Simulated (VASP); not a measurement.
VASP input:

**KPOINTS**
```
Automatic mesh
0
Gamma
6 6 6
0 0 0
```

INCAR:
```
SYSTEM = EuGe
PREC = Accurate
ENCUT = 400
EDIFF = 1E-6
NELM = 100
ALGO = Normal
LREAL = .FALSE.
LASPH = .TRUE.
ISMEAR = 1
SIGMA = 0.1
GGA = PE
LMAXMIX = 6
ISPIN = 2
LORBIT = 10
LWAVE = .FALSE.
LCHARG = .FALSE.
ISIF = 2
```

### POSCAR
```
EuGe
1
    2.3226950000     5.5929450000     0.0000000000
    2.3226950000    -5.5929450000     0.0000000000
    0.0000000000     0.0000000000     4.0651900000
Eu Ge
2 2
Direct
  0.8604400000   0.1395600000   0.7500000000
  0.1395600000   0.8604400000   0.2500000000
  0.5720600000   0.4279400000   0.7500000000
  0.4279400000   0.5720600000   0.2500000000
```

POTCAR, in this order: Eu_2 Ge_d (PBE.64 set). Program: vasp_std. The INCAR's line for the spin-polarised start is left out here.

Output

**standard output**
```
 -----------------------------------------------------------------------------
|                                                                             |
|     EEEEEEE  RRRRRR   RRRRRR   OOOOOOO  RRRRRR      ###     ###     ###     |
|     E        R     R  R     R  O     O  R     R     ###     ###     ###     |
|     E        R     R  R     R  O     O  R     R     ###     ###     ###     |
|     EEEEE    RRRRRR   RRRRRR   O     O  RRRRRR       #       #       #      |
|     E        R   R    R   R    O     O  R   R                               |
|     E        R    R   R    R   O     O  R    R      ###     ###     ###     |
|     EEEEEEE  R     R  R     R  OOOOOOO  R     R     ###     ###     ###     |
|                                                                             |
|     ERROR: the triple product of the basis vectors is negative exchange     |
|     two basis vectors                                                       |
|                                                                             |
|       ---->  I REFUSE TO CONTINUE WITH THIS SICK JOB ... BYE!!! <----       |
|                                                                             |
 -----------------------------------------------------------------------------
```

Task: From input and log, find the fault in this run and mend it.

Result: The cause: the lattice vectors form a left-handed set. VASP stops with an error: ERROR: the triple product of the basis vectors is negative exchange two basis vectors ----> I REFUSE TO CONTINUE WITH THIS SICK JOB ... BYE!!! <---- To mend it, correct POSCAR.
### POSCAR
```
EuGe
1
    2.3226950000    -5.5929450000     0.0000000000
    2.3226950000     5.5929450000     0.0000000000
    0.0000000000     0.0000000000     4.0651900000
Eu Ge
2 2
Direct
  0.1395600000   0.8604400000   0.7500000000
  0.8604400000   0.1395600000   0.2500000000
  0.4279400000   0.5720600000   0.7500000000
  0.5720600000   0.4279400000   0.2500000000
```
The mended run (PBE GGA, plane waves, VASP's PBE PAW potentials (set 64)) converges, and its OSZICAR ends with
```
   1 F= -.16056075E+02 E0= -.16055891E+02  d E =-.552054E-03  mag=     0.0000
```

The structure comes from a computed database's EuGe entry (Cmcm); how it stands against other phases isn't given here. The cell was not relaxed at this level. The 4f electrons are frozen in the core of the lanthanide potential, so 4f levels, which can set the real gap, and their magnetism are missing.
